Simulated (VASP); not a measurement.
These are r2SCAN meta-GGA, VASP's PBE PAW potentials (set 64) (plane waves; VASP) values and carry that method's errors.

VASP input:

### INCAR
```
# general
SYSTEM   =  CdSe
PREC     =  Accurate
ENCUT    =  480
LREAL    =  .FALSE.
LASPH    =  .TRUE.

# electronic loop
EDIFF    =  1E-7
NELM     =  100
ALGO     =  Normal
LMAXMIX  =  4
LMIXTAU  =  .TRUE.

# smearing
ISMEAR   =  0
SIGMA    =  0.05

# functional
METAGGA  =  R2SCAN

# ions
ISIF     =  2

# output
LWAVE    =  .FALSE.
LCHARG   =  .FALSE.
```

**KPOINTS**
```
Regular mesh
0
G
 6 6 4
```

POSCAR:
```
CdSe
1.0
  2.1684611177  -3.7558845876   0.0000000000
  2.1684611177   3.7558845876   0.0000000000
  0.0000000000   0.0000000000   7.0664854751
Cd Se
2 2
direct
  0.6666670000   0.3333330000   0.4717075426
  0.3333330000   0.6666670000   0.0000101551
  0.6666670000   0.3333330000   0.8759898449
  0.3333330000   0.6666670000   0.3759898449
```

POTCAR, in this order: Cd Se (PBE.64 set). Program: vasp_std.

**Question.** What will the output report for the number of irreducible k-points (NKPTS), number of bands (NBANDS), largest plane-wave count, number of space-group operations, FFT grid (NGX, NGY, NGZ)?

**Answer.** 
```json
{
 "number of irreducible k-points (NKPTS)": "24",
 "number of bands (NBANDS)": "22",
 "largest_plane_wave_count": "2790",
 "number_of_space_group_operations": "6",
 "FFT grid (NGX, NGY, NGZ)": "32 × 32 × 50"
}
```

The compound is CdSe in the wurtzite structure. This cell was strained or had an atom moved on purpose.
